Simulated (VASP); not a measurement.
Data:

```xyz
3
Lattice="0.0000 2.6377 2.6377 2.6377 0.0000 2.6377 2.6377 2.6377 0.0000" Properties=species:S:1:pos:R:3 pbc="T T T"
Co     0.0000     0.0000     0.0000
Si     1.3188     1.3188     1.3188
Si     3.9565     3.9565     3.9565
```

Level of theory: LDA (Ceperley-Alder, Perdew-Zunger), VASP's LDA PAW potentials (set 64) (plane waves; VASP). Run with 480 eV cut-off, 14×14×14 Γ-centred mesh, first-order Methfessel-Paxton smearing of 0.10 eV, potentials Co Si.

Stress in GPa, positive for a compressed cell; the cube axes lie along x, y and z, and the ions stay on their sites.

| strain | σxx | σyy | σzz |
|---|---|---|---|
| none | 0.03 | 0.03 | 0.03 |
| εxx = +0.5 %, εyy = +0.5 % | -2.14 | -2.14 | -1.62 |
| εxx = -0.5 %, εyy = -0.5 % | 2.31 | 2.31 | 1.77 |
| εxx = +1.0 %, εyy = +1.0 % | -4.19 | -4.19 | -3.16 |
| εxx = -1.0 %, εyy = -1.0 % | 4.71 | 4.71 | 3.62 |
| εxx = -1.5 %, εyy = -1.5 % | 7.29 | 7.29 | 5.59 |
| εxx = -2.0 %, εyy = -2.0 % | 9.95 | 9.95 | 7.58 |

**Question.** Fit C11 and C12 to these rows, and predict the stress for εxx = -2.5 %, εyy = -2.5 %.

**Answer.** Least squares on Δσ_i = −C11 ε_i − C12 (ε_j + ε_k) over all components shown gives C11 = 296 GPa and C12 = 182 GPa, and so σxx, σyy, σzz = 11.99, 11.99, 9.15 GPa. The run gave 12.76, 12.76, 9.67 GPa; the difference holds the non-linear terms and numerical noise.

Left out are shears, moved atoms, failed runs and, from the fit, strains over 2.5 %.

The compound is CoSi2 in the fluorite structure. The run is not spin-polarised, so no magnetic state was tried. The electron count is odd and the run is not spin-polarised, which forces a metal.
